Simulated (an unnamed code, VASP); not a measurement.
## Cross-check of SbBr (honeycomb Sb sheet capped with Br on both sides) between VASP and the unnamed code

Wanted: the spread between two codes on one cell, functional and k mesh. Of the first pair: The structure shown is the start of the unnamed-code relaxation below; VASP solves that cell, so the two are compared at the walk's first step.

Method: plane waves, with VASP 6.6.1 beside it; PBE, in the unnamed code.

**1. Set-up**

The cell holds 4 atoms: 2 Sb and 2 Br. Its edges and angles: a = 5.097 Å, b = 5.097 Å, c = 18.330 Å, α = 90.0°, β = 90.0°, γ = 120.0°. As first built, before any earlier steps moved the atoms or strained the cell (in the runner's words): own sheet built from covalent radii; start for a relaxation. Vacuum lies along c.

**2. The unnamed code: relaxation, PBE**

The unnamed code runs on its default PAW (the set named soft_2) files.

The two programs are compared at the cell with which this relaxation starts, whose forces are those of its first step.

Contents of input.yaml:

```yaml
crystal:
  lattice:
    - [5.096572, 0.0, 0.0]
    - [-2.548286, 4.413761, 0.0]
    - [0.0, 0.0, 18.33]
  atoms:
    - { symbol: Sb, position: [0.33333333, 0.66666667, 0.50409165] }
    - { symbol: Sb, position: [0.66666667, 0.33333333, 0.49590835] }
    - { symbol: Br, position: [0.33333333, 0.66666667, 0.64539007] }
    - { symbol: Br, position: [0.66666667, 0.33333333, 0.35460993] }
kpoints:
  mp_grid: { grid: [4, 4, 1] }
scf:
  occupations: { method: fermi_dirac, width: 0.05 }
  max_iter: 100
hamiltonian:
  xc: pbe
relax:
  adjacent_minimum: "off"
  f_tol: 0.05
  max_steps: 40
  cell: { fix: [c, alpha, beta] }
```

The run is started by

```
> dft run input.yaml --threads 4 --pin off --max-ram 10240MiB --backend cpu --events-out ev --progress --plain --runs-dir out
```

Numbers of over 12 decimals in the logs are rounded to 6 here.

Output:

```text
Engine: dft, x86_64-unknown-linux-gnu
Pseudopotentials: kind: paw
Pseudopotential: Sb, paw, valence charge 15, recommended cutoff 420 eV (normal), Sb.paw
Pseudopotential: Br, paw, valence charge 7, recommended cutoff 420 eV (normal), Br.paw
Functional definition: PBE
  parameter kappa = 0.804
  parameter beta = 0.066725
  exchange = pbe_x(kappa = kappa, mu = beta*pi^2/3)
  correlation = pbe_c(beta = beta)
Crystal: 4 atoms, lattice volume = 412.334 Å³
Basis set: ecut = 420 eV, 8131 PW (Γ), exchange–correlation on 72×72×250 points (8 copies of the dense FFT grid, shifted against one another)
Bands: 27, of which v1, the nominal top of the filled ones, is band 22 counted from 1 (21 counted from 0)
Symmetry: 12 space group operations
Space group: P-3m1 (ITA 164), of the structure as read, at distance tolerance 7.4e-5 Å
k-points: 4 of 16
Non-local potential: Sb, projectors of the file, l = 0: 2, l = 1: 2, l = 2: 2, l = 3: 2
Non-local potential: Br, projectors of the file, l = 0: 2, l = 1: 2, l = 2: 2
PAW form: soft (Blöchl's): semilocal exchange-correlation on the pseudo side does not see the compensation charge
PAW one-centre angular grid: Sb, 590 points (default); XC on 64 Gauss nodes
PAW one-centre angular grid: Br, 110 points (default); XC on 64 Gauss nodes
Initial density: superposition of atomic densities (neutral atoms: chi_scale 0, normalization atom), corrected by the library's trained network
Initial wavefunctions: pseudopotential atomic-orbital guess
Functional: x = pbe(κ = 0.804, μ = 0.219515), c = pbe(β = 0.066725)
SCF iter   1: F=—  HF=-18536.351450 eV  |F-HF|=—  |Δ(HF+E_count)|=         —  Δρ=2.31e-3  dr2=1.01e-1  ethr=1.77e-3  ⟨swp⟩=9.0  Hψ=597  notcnv=0
preconditioner: auto → Resta (q_TF=auto, 1.879 Å⁻¹)  ε∞=2.4  [insulator: Δε(μ)=1.134 eV  Ē_g=6.849 eV  σ=0.050 eV  W_gap=1.00  n_scr=52 (ndim 8)  ℏωp=8.2 eV  f_vac=0.599  D(μ)=0.00/eV (n_scr^D=0)  ε∞_Penn≈2.4  vacuum switching on, ρ_ref=3.4e-3 e/Å³]
SCF iter   2: F=—  HF=-18536.328196 eV  |F-HF|=—  |Δ(HF+E_count)|=   2.33e-2  Δρ=1.06e-3  dr2=7.06e-3  ethr=2.29e-4  ⟨swp⟩=3.8  Hψ=232  notcnv=0
SCF iter   3: F=—  HF=-18536.327539 eV  |F-HF|=—  |Δ(HF+E_count)|=   6.57e-4  Δρ=4.72e-4  dr2=1.65e-3  ethr=1.61e-5  ⟨swp⟩=3.0  Hψ=185  notcnv=0
SCF iter   4: F=—  HF=-18536.327630 eV  |F-HF|=—  |Δ(HF+E_count)|=   9.09e-5  Δρ=1.08e-4  dr2=9.38e-5  ethr=3.76e-6  ⟨swp⟩=2.0  Hψ=149  notcnv=0
SCF iter   5: F=—  HF=-18536.327563 eV  |F-HF|=—  |Δ(HF+E_count)|=   6.73e-5  Δρ=3.91e-5  dr2=9.11e-6  ethr=2.13e-7  ⟨swp⟩=2.0  Hψ=190  notcnv=0
SCF iter   6: F=—  HF=-18536.327568 eV  |F-HF|=—  |Δ(HF+E_count)|=   5.49e-6  Δρ=7.79e-6  dr2=3.27e-7  ethr=2.07e-8  ⟨swp⟩=3.0  Hψ=197  notcnv=0
SCF iter   7: F=-18536.327569 eV  HF=-18536.327569 eV  |F-HF|=2.89e-8  |Δ(HF+E_count)|=   4.68e-7  Δρ=1.74e-6  dr2=1.74e-8  ethr=2.27e-10  ⟨swp⟩=5.2  Hψ=389  notcnv=0
SCF 1 converged in 7 iterations: F = -18536.327569 eV  dr2 = 1.74e-8
  greatest PAW one-centre occupation: 0.996 electrons in one spin orbital (limit 2), on the Sb atom at site 1 (counted from 0), in its partial waves of l = 2
relax step   1: F+E_penalty+E_count = -18536.32756860 eV  Δ(F+E_penalty+E_count) = +0.000e0 eV  max|allowed force component| = 4.699e-1 eV/Å  Δτ_max = 0.0000 Å  P = +0.341 GPa  Ω = 412.334 Å³  fix = [c, alpha, beta]  reactions: c -0.988 GPa  (7 SCF iters, dr2 threshold 1.00e-7 eV, accepted)
[...]
relax step   3: F+E_penalty+E_count = -18536.50066150 eV  Δ(F+E_penalty+E_count) = -1.515e-2 eV  max|allowed force component| = 4.362e-2 eV/Å  Δτ_max = 0.0539 Å  P = +0.077 GPa  Ω = 430.889 Å³  energy of the carried Pulay correction = -7.798e-4 eV  fix = [c, alpha, beta]  reactions: c -0.083 GPa  (6 SCF iters, dr2 threshold 4.00e-7 eV, accepted)
[...]
relax step   4: F+E_penalty+E_count = -18536.50331211 eV  Δ(F+E_penalty+E_count) = -2.651e-3 eV  max|allowed force component| = 5.046e-2 eV/Å  Δτ_max = 0.0030 Å  P = +0.007 GPa  Ω = 435.153 Å³  energy of the carried Pulay correction = -9.542e-4 eV  fix = [c, alpha, beta]  reactions: c -0.095 GPa  (5 SCF iters, dr2 threshold 6.16e-8 eV, accepted)
[...]
relax step   5: F+E_penalty+E_count = -18536.50386921 eV  Δ(F+E_penalty+E_count) = -5.571e-4 eV  max|allowed force component| = 4.087e-2 eV/Å  Δτ_max = 0.0021 Å  P = -0.024 GPa  Ω = 437.825 Å³  energy of the carried Pulay correction = -1.063e-3 eV  fix = [c, alpha, beta]  reactions: c -0.070 GPa  (4 SCF iters, dr2 threshold 1.59e-7 eV, accepted)
[...]
relax step   6: F+E_penalty+E_count = -18536.50475755 eV  Δ(F+E_penalty+E_count) = -8.883e-4 eV  max|allowed force component| = 4.117e-2 eV/Å  Δτ_max = 0.0000 Å  P = -0.025 GPa  Ω = 437.825 Å³  fix = [c, alpha, beta]  reactions: c -0.071 GPa  stress off target by 2.46e-3 GPa on what of the cell is left free  SCF on the basis re-selected at this cell (its energy is not comparable with the rows above)  (6 SCF iters)
basis re-selected at this cell: Δ(F+E_penalty+E_count) = -8.883e-4 eV, ΔP = -0.002 GPa vs the last step (what re-selecting the basis moved, of the pressure what is left beyond the Pulay correction that the steps carried, after the strain that the cell walked since its last selection, with what the two solves' SCF thresholds leave and, on support functions, any second-order correction that the steps lacked; it is no m [...]
SCF converged after 6 iterations
Free energy (F): -18536.504758 eV
Harris-Foulkes:  -18536.504758 eV  (|F-HF|=3.27e-11)
Internal energy: -18536.504757 eV  (E = F + TS)
E sigma→0 (E₀):  -18536.504757 eV
Entropy (-TS):   -0.000000 eV (-0.000 meV/atom)
Fermi energy:    -1.623690 eV
--- Per-component energies (eV) ---
  E_band       = -812.007191
  E_kinetic    = 676.359262
  E_local      = -16303.461156  (includes V_loc(G=0)·N_el)
  E_nonlocal   = 864.101214
  E_hartree    = 7678.158946
  E_xc         = -802.712707
  E_vxc        = -395.173577  (∫ρ·V_xc dr)
  E_paw        = -13643.038391  (= ΣΔE_a)
  E_vpaw       = -1010.150909  (= ΣTr[D̂ρ^β])
  E_aug_tail   = -0.000003  (compensation charges beyond the density's cutoff)
  E_ewald      = 2994.088079
  E_smearing   = -0.000000  (= −TS)
  E_closure    = 0.000000  (closes the sum)
  Σ components = -18536.504758   (vs F -18536.504758, Δ=0.00e0)
--- Forces (eV/Å), atoms counted from 1 ---
  atom   1  Sb     0.00000000     0.00000000     0.04117453
  atom   2  Sb     0.00000000    -0.00000000    -0.04117453
  atom   3  Br    -0.00000000    -0.00000000    -0.03752082
  atom   4  Br     0.00000000     0.00000000     0.03752082
  max |Σ_I F_I| component: 6.48e-17 eV/Å
--- Stress (GPa, compression-positive) ---
       -0.002463       0.000000       0.000000
        0.000000      -0.002463       0.000000
        0.000000       0.000000      -0.070927
  P = ⅓ Tr σ = -0.0253 GPa (-0.253 kbar)
--- Relaxed structure (5 steps of the walk, 5 accepted, 1 SCFs on fresh bases) ---
  F+E_penalty+E_count = -18536.50475755 eV   max|allowed force component| = 4.117e-2 eV/Å   (the final SCF, on the basis selected at the relaxed cell)
  cell:  # Å, volume = 437.8254 Å³
    - [5.251748, 0.0, 0]
    - [-2.625874, 4.548147, 0]
    - [0, 0, 18.33]
  atoms:
    - { symbol: Sb, position: [0.333333, 0.666667, 0.497379] }
    - { symbol: Sb, position: [0.666667, 0.333333, 0.502621] }
    - { symbol: Br, position: [0.333333, 0.666667, 0.637687] }
    - { symbol: Br, position: [0.666667, 0.333333, 0.362313] }
```

It took 6.8 s on 4 threads of Intel Xeon Platinum 8488C (Sapphire Rapids), shared host; peak memory 0.69 GiB.

In the SCF lines HF is the Harris–Foulkes energy and dr2 the Hartree energy of the density residual, in eV; the loop may stop once dr2 is under the threshold and the program's other checks hold. Hψ counts applications of the Hamiltonian.

**3. VASP: single point, PBE, start cell, pair 1**

The same cell, functional, mesh and smearing now go to VASP, with its own data sets.

Lines of VASP's logs that name or quote its potential files are left out.

Contents of INCAR:

```
ALGO     = Normal         # electronic algorithm
EDIFF    = 1E-6           # SCF threshold, eV
ENCUT    = 520            # plane-wave cutoff, eV
GGA      = PE             # functional
ISIF     = 2              # what is computed and relaxed
ISMEAR   = -1             # smearing method
LASPH    = True           # aspherical terms in the spheres
LCHARG   = False          # write CHGCAR
LREAL    = False          # projectors in reciprocal space
LWAVE    = False          # write WAVECAR
NBANDS   = 20             # bands
NELM     = 100            # most SCF steps
PREC     = Accurate       # precision mode
SIGMA    = 0.05           # smearing width, eV
```

Contents of POSCAR:

```
SbBr
1.0
    5.0965720000      0.0000000000      0.0000000000
   -2.5482860000      4.4137610000      0.0000000000
    0.0000000000      0.0000000000     18.3300000000
Sb Br
2 2
Direct
    0.3333333300      0.6666666700      0.5040916500
    0.6666666700      0.3333333300      0.4959083500
    0.3333333300      0.6666666700      0.6453900700
    0.6666666700      0.3333333300      0.3546099300
```

Contents of KPOINTS:

```
k-points
0
Gamma
  4 4 1
```

Potentials, in the order of the species: Sb and Br (PBE family, release 64).

The run is started by

```
> mpirun -np 1 vasp_std > vasp.out
```

Output:

```text
[banner, memory and clock lines left out]
POSCAR found type information on POSCAR SbBr
 POSCAR found :  2 types and       4 ions
 LDA part: xc-table for (Slater+PW92), standard interpolation
 POSCAR, INCAR and KPOINTS ok, starting setup
 FFT: planning ... GRIDC
 FFT: planning ... GRID_SOFT
 FFT: planning ... GRID
 WAVECAR not read
 entering main loop
N       E                     dE             d eps       ncg     rms          rms(c)
DAV:   1     0.165390850821E+03    0.16539E+03   -0.72860E+03   160   0.825E+02
DAV:   2     0.138899166452E+02   -0.15150E+03   -0.14582E+03   244   0.155E+02
DAV:   3    -0.120718031776E+02   -0.25962E+02   -0.25754E+02   192   0.669E+01
DAV:   4    -0.128976527466E+02   -0.82585E+00   -0.82426E+00   212   0.147E+01
DAV:   5    -0.129060026951E+02   -0.83499E-02   -0.83493E-02   216   0.154E+00    0.535E+00
DAV:   6    -0.125903297467E+02    0.31567E+00   -0.34460E-01   192   0.332E+00    0.351E+00
DAV:   7    -0.125478616181E+02    0.42468E-01   -0.36284E-01   180   0.289E+00    0.970E-01
DAV:   8    -0.125440289608E+02    0.38327E-02   -0.53031E-02   176   0.128E+00    0.432E-01
DAV:   9    -0.125445499445E+02   -0.52098E-03   -0.55513E-03   184   0.363E-01    0.194E-01
DAV:  10    -0.125451009735E+02   -0.55103E-03   -0.13677E-03   212   0.217E-01    0.698E-02
DAV:  11    -0.125454624611E+02   -0.36149E-03   -0.39343E-04   168   0.112E-01    0.298E-02
DAV:  12    -0.125458245177E+02   -0.36206E-03   -0.17544E-04   180   0.699E-02    0.114E-02
DAV:  13    -0.125459174771E+02   -0.92959E-04   -0.18610E-05   232   0.205E-02    0.746E-03
DAV:  14    -0.125459986512E+02   -0.81174E-04   -0.51103E-06   188   0.998E-03    0.703E-03
DAV:  15    -0.125461073075E+02   -0.10866E-03   -0.49433E-06   192   0.947E-03    0.393E-03
DAV:  16    -0.125461483314E+02   -0.41024E-04   -0.96946E-07   184   0.428E-03    0.215E-03
DAV:  17    -0.125461737921E+02   -0.25461E-04   -0.54882E-07   156   0.253E-03    0.164E-03
DAV:  18    -0.125461767166E+02   -0.29245E-05   -0.16087E-07   164   0.167E-03    0.833E-04
DAV:  19    -0.125461770123E+02   -0.29573E-06   -0.28733E-08   156   0.720E-04
   1 F= -.12546177E+02 E0= -.12546164E+02  d E =-.263837E-04
```

(Part 1 of 2 ends here.)

[Lines on the potential files, build, host, timing and source positions are cut from VASP's logs without a mark.]

[Logs are printed without paths, hosts, clocks, repeated set-up lines and the standing remarks that a program may print on its own settings, such as how far it seeks lower states.]

[Hosts, paths, dates, database ids (printed as entryN), source tags and the programs' standing remarks are cut or masked in the printed files.]

[VASP runs that did not converge can be left out without a line of their own.]
